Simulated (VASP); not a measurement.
Calculation: PBE GGA, VASP's PBE PAW potentials (set 64) (plane waves; VASP).

VASP ran on this input.

File POSCAR:
```
ZnS
1.0
  1.9224926603  -3.3298549215   0.0000000000
  1.9224926603   3.3298549215   0.0000000000
  0.0000000000   0.0000000000   6.2991473197
Zn S
2 2
Cart
  1.9224926603  -1.1099538604   3.1503155205
  1.9224926603   1.1099538604   0.0007418607
  1.9224926603  -1.1099538604   5.5110120441
  1.9224926603   1.1099538604   2.3614383842
```

INCAR:
```
! general
SYSTEM =ZnS
PREC   =Accurate
ENCUT  =480   ! plane-wave cut-off (eV)
LREAL  =.False.
LASPH  =.True.   ! aspherical one-centre terms

! electronic loop
EDIFF  =1E-7   ! SCF stop (eV)
NELM   =100   ! most electronic steps
ALGO   =Normal   ! blocked Davidson
LMAXMIX=4

! smearing
ISMEAR =0
SIGMA  =0.05

! functional
GGA    =PE   ! PBE

! ions
IBRION =2   ! conjugate gradients
NSW    =40   ! most ionic steps
ISIF   =3
EDIFFG =-0.01   ! ionic stop
PSTRESS=200   ! kbar

! output
LWAVE  =.False.
LCHARG =.False.
```

KPOINTS:
```
K-points
0
gamma
 6 6 4
0 0 0
```

POTCAR, in this order: Zn S (PBE.64 set). Program: vasp_std.

What VASP printed:

File OSZICAR:
```
...
DAV:   9    -0.101004006942E+02    0.64238E-02   -0.59498E-02  1056   0.195E+00    0.101E+01
DAV:  10    -0.101007072450E+02   -0.30655E-03   -0.18251E-03  1188   0.136E+00    0.959E+00
DAV:  11    -0.100963312760E+02    0.43760E-02   -0.70749E-03  1088   0.761E-01    0.408E-01
DAV:  12    -0.100957372699E+02    0.59401E-03   -0.23224E-03  1226   0.399E-01    0.758E-01
DAV:  13    -0.100957697275E+02   -0.32458E-04   -0.43594E-04  1120   0.362E-01    0.471E-01
DAV:  14    -0.100957655673E+02    0.41602E-05   -0.73144E-05  1156   0.115E-01    0.213E-01
DAV:  15    -0.100957600221E+02    0.55452E-05   -0.81899E-06  1106   0.909E-02    0.153E-01
DAV:  16    -0.100957585994E+02    0.14227E-05   -0.12264E-05  1422   0.385E-02    0.153E-02
DAV:  17    -0.100957587778E+02   -0.17845E-06   -0.14429E-06  1044   0.118E-02    0.870E-03
DAV:  18    -0.100957589397E+02   -0.16186E-06   -0.15574E-07   540   0.396E-03    0.397E-03
DAV:  19    -0.100957589096E+02    0.30063E-07   -0.52495E-08   540   0.559E-03
   2 F= -.32379014E+01 E0= -.32379014E+01  d E =0.384545E+00
       N       E                     dE             d eps       ncg     rms          rms(c)
DAV:   1    -0.263088681885E+02   -0.16213E+02   -0.22306E+02  1050   0.359E+02    0.269E+01
DAV:   2    -0.153008825409E+02    0.11008E+02   -0.34431E+01  1050   0.138E+02    0.133E+01
DAV:   3    -0.136921965858E+02    0.16087E+01   -0.40963E+00  1152   0.301E+01    0.867E+00
DAV:   4    -0.131389016557E+02    0.55329E+00   -0.63930E-01   948   0.584E+00    0.356E+00
DAV:   5    -0.130162817722E+02    0.12262E+00   -0.43566E-02  1416   0.527E+00    0.838E-01
DAV:   6    -0.130149968730E+02    0.12849E-02   -0.32365E-02   960   0.170E+00    0.221E-01
DAV:   7    -0.130146413069E+02    0.35557E-03   -0.75315E-04  1260   0.751E-01    0.870E-02
DAV:   8    -0.130147822302E+02   -0.14092E-03   -0.66443E-04  1332   0.296E-01    0.406E-02
DAV:   9    -0.130148187562E+02   -0.36526E-04   -0.27913E-04  1044   0.360E-01    0.232E-02
DAV:  10    -0.130148078794E+02    0.10877E-04   -0.38855E-05  1074   0.174E-01    0.501E-03
DAV:  11    -0.130148067439E+02    0.11356E-05   -0.67596E-06  1150   0.598E-02    0.220E-03
DAV:  12    -0.130148070025E+02   -0.25864E-06   -0.26532E-06  1032   0.137E-02    0.190E-03
DAV:  13    -0.130148070824E+02   -0.79938E-07   -0.93184E-08   600   0.256E-03
   3 F= -.46004642E+01 E0= -.46004642E+01  d E =-.978017E+00
       N       E                     dE             d eps       ncg     rms          rms(c)
DAV:   1    -0.129793107424E+02    0.35496E-01   -0.19369E-01  1068   0.915E+00    0.898E-01
DAV:   2    -0.129672167822E+02    0.12094E-01   -0.50364E-02  1050   0.651E+00    0.370E-01
DAV:   3    -0.129658025386E+02    0.14142E-02   -0.17013E-03   984   0.401E-01    0.174E-01
DAV:   4    -0.129654130843E+02    0.38945E-03   -0.38371E-04  1080   0.147E-01    0.103E-01
DAV:   5    -0.129653610148E+02    0.52069E-04   -0.40520E-05  1562   0.153E-01    0.313E-02
DAV:   6    -0.129653566108E+02    0.44040E-05   -0.35909E-05  1028   0.580E-02    0.658E-03
DAV:   7    -0.129653553703E+02    0.12405E-05   -0.59756E-06  1256   0.435E-02    0.492E-03
DAV:   8    -0.129653550451E+02    0.32518E-06   -0.10125E-06  1058   0.231E-02    0.299E-03
DAV:   9    -0.129653550600E+02   -0.14839E-07   -0.12643E-07   492   0.314E-03
   4 F= -.46021177E+01 E0= -.46021177E+01  d E =-.979671E+00
       N       E                     dE             d eps       ncg     rms          rms(c)
DAV:   1    -0.129387545933E+02    0.26600E-01   -0.76514E-02  1068   0.578E+00    0.564E-01
DAV:   2    -0.129339863712E+02    0.47682E-02   -0.19755E-02  1050   0.406E+00    0.232E-01
DAV:   3    -0.129334289449E+02    0.55743E-03   -0.65570E-04   984   0.244E-01    0.110E-01
DAV:   4    -0.129332756855E+02    0.15326E-03   -0.14907E-04  1072   0.910E-02    0.639E-02
DAV:   5    -0.129332567782E+02    0.18907E-04   -0.16174E-05  1562   0.964E-02    0.190E-02
DAV:   6    -0.129332557433E+02    0.10349E-05   -0.14222E-05  1010   0.362E-02    0.414E-03
DAV:   7    -0.129332550412E+02    0.70214E-06   -0.22426E-06  1256   0.265E-02    0.308E-03
DAV:   8    -0.129332548463E+02    0.19483E-06   -0.37297E-07   848   0.142E-02    0.184E-03
DAV:   9    -0.129332548596E+02   -0.13271E-07   -0.55898E-08   474   0.199E-03
   5 F= -.46019776E+01 E0= -.46019776E+01  d E =-.979531E+00
       N       E                     dE             d eps       ncg     rms          rms(c)
DAV:   1    -0.129866643359E+02   -0.53409E-01   -0.21469E-01  1070   0.817E+00    0.790E-01
DAV:   2    -0.129783661153E+02    0.82982E-02   -0.49633E-02  1062   0.540E+00    0.329E-01
DAV:   3    -0.129774421453E+02    0.92397E-03   -0.30532E-03  1066   0.430E-01    0.162E-01
DAV:   4    -0.129770743649E+02    0.36778E-03   -0.31602E-04   996   0.139E-01    0.671E-02
DAV:   5    -0.129770355536E+02    0.38811E-04   -0.36745E-05  1346   0.178E-01    0.295E-02
DAV:   6    -0.129770341484E+02    0.14052E-05   -0.39999E-05  1002   0.533E-02    0.594E-03
DAV:   7    -0.129770343366E+02   -0.18825E-06   -0.61304E-06  1320   0.446E-02    0.638E-03
DAV:   8    -0.129770344816E+02   -0.14500E-06   -0.96425E-07  1062   0.214E-02    0.278E-03
DAV:   9    -0.129770344035E+02    0.78089E-07   -0.22832E-07   628   0.365E-03
   6 F= -.46026157E+01 E0= -.46026157E+01  d E =-.638152E-03
       N       E                     dE             d eps       ncg     rms          rms(c)
DAV:   1    -0.129703551269E+02    0.66794E-02   -0.55105E-03  1076   0.130E+00    0.127E-01
DAV:   2    -0.129701389968E+02    0.21613E-03   -0.12998E-03  1056   0.890E-01    0.530E-02
DAV:   3    -0.129701173423E+02    0.21655E-04   -0.79185E-05  1070   0.725E-02    0.258E-02
DAV:   4    -0.129701095784E+02    0.77639E-05   -0.85137E-06  1026   0.224E-02    0.113E-02
DAV:   5    -0.129701091480E+02    0.43037E-06   -0.94855E-07  1300   0.292E-02    0.501E-03
DAV:   6    -0.129701093874E+02   -0.23934E-06   -0.10608E-06   930   0.868E-03    0.944E-04
DAV:   7    -0.129701092755E+02    0.11187E-06   -0.13271E-07   480   0.822E-03    0.961E-04
DAV:   8    -0.129701092333E+02    0.42192E-07   -0.80754E-08   480   0.411E-03
   7 F= -.46026408E+01 E0= -.46026408E+01  d E =-.663296E-03
       N       E                     dE             d eps       ncg     rms          rms(c)
DAV:   1    -0.129660824303E+02    0.40268E-02   -0.13482E-01   936   0.291E+00    0.282E-01
DAV:   2    -0.129649362313E+02    0.11462E-02   -0.54483E-03  1280   0.129E+00    0.160E-01
DAV:   3    -0.129644850786E+02    0.45115E-03   -0.75525E-04  1112   0.341E-01    0.643E-02
DAV:   4    -0.129644185960E+02    0.66483E-04   -0.22099E-04  1062   0.144E-01    0.259E-02
DAV:   5    -0.129644197868E+02   -0.11908E-05   -0.48373E-05  1050   0.107E-01    0.134E-02
DAV:   6    -0.129644203440E+02   -0.55714E-06   -0.11202E-05  1126   0.626E-02    0.544E-03
DAV:   7    -0.129644201668E+02    0.17723E-06   -0.10623E-06  1024   0.239E-02    0.170E-03
DAV:   8    -0.129644201658E+02    0.93496E-09   -0.15914E-07   500   0.405E-03
   8 F= -.46033942E+01 E0= -.46033942E+01  d E =-.753304E-03
       N       E                     dE             d eps       ncg     rms          rms(c)
DAV:   1    -0.129588394134E+02    0.55808E-02   -0.36166E-01   936   0.476E+00    0.464E-01
DAV:   2    -0.129557513932E+02    0.30880E-02   -0.14705E-02  1288   0.212E+00    0.262E-01
DAV:   3    -0.129545450310E+02    0.12064E-02   -0.20296E-03  1112   0.558E-01    0.106E-01
DAV:   4    -0.129543640076E+02    0.18102E-03   -0.59189E-04  1050   0.235E-01    0.430E-02
DAV:   5    -0.129543668622E+02   -0.28545E-05   -0.12881E-04  1056   0.175E-01    0.219E-02
DAV:   6    -0.129543681661E+02   -0.13040E-05   -0.30298E-05  1120   0.103E-01    0.887E-03
DAV:   7    -0.129543678163E+02    0.34982E-06   -0.28351E-06  1072   0.388E-02    0.284E-03
DAV:   8    -0.129543678390E+02   -0.22687E-07   -0.46374E-07   934   0.654E-03
   9 F= -.46039998E+01 E0= -.46039998E+01  d E =-.135898E-02
```

OUTCAR:
```
------------------------ aborting loop because EDIFF is reached ----------------------------------------
  FORCE on cell =-STRESS in cart. coord.  units (eV):
  Direction    XX          YY          ZZ          XY          YZ          ZX
  --------------------------------------------------------------------------------------
  Total        8.3277839      8.3277835      8.3716536      0.0000000      0.0000000      0.0000000
  in kB      199.4590868    199.4590767    200.5098111      0.0000000      0.0000000      0.0000000
  external PRESSURE =      -0.1906751 kB  Pullay stress =     200.0000000 kB
  volume of cell :       66.89
      direct lattice vectors                 reciprocal lattice vectors
     1.800505544 -3.118567002 -0.000000000     0.277699784 -0.160330049  0.000000000
     1.800505544  3.118567002  0.000000000     0.277699784  0.160330049  0.000000000
     0.000000000  0.000000000  5.956712851    -0.000000000 -0.000000000  0.167877825
  FREE ENERGIE OF THE ION-ELECTRON SYSTEM (eV)
  ---------------------------------------------------
  free  energy   TOTEN  =       -12.9543678390 eV

  energy  without entropy=      -12.9543678390  energy(sigma->0) =      -12.95436784
  enthalpy is  TOTEN    =        -4.6039998232 eV   P V=        8.3503680157

 reached required accuracy - stopping structural energy minimisation
```
(Selected blocks of OUTCAR.)

**CONTCAR**
```
ZnS
   1.00000000000000
     1.8005055435966326   -3.1185670018217344   -0.0000000000000000
     1.8005055435966326    3.1185670018217344    0.0000000000000000
     0.0000000000000000    0.0000000000000000    5.9567128510205203
  Zn              S
     2     2
Direct
     0.6666669999999968    0.3333330000000032    0.5017796996122043
     0.3333330000000032    0.6666669999999968    0.0017796996122043
     0.6666669999999968    0.3333330000000032    0.8732203003877957
     0.3333330000000032    0.6666669999999968    0.3732203003877957
```

Energy and stress use the plane-wave basis of the starting cell.

The compound is ZnS in the wurtzite structure, the high-temperature form. This run relaxes it under an external pressure of 20 GPa, where ZnS really takes the rock-salt structure, so the result is a compressed metastable phase. Symmetry was kept, so distortions that lower it aren't found.
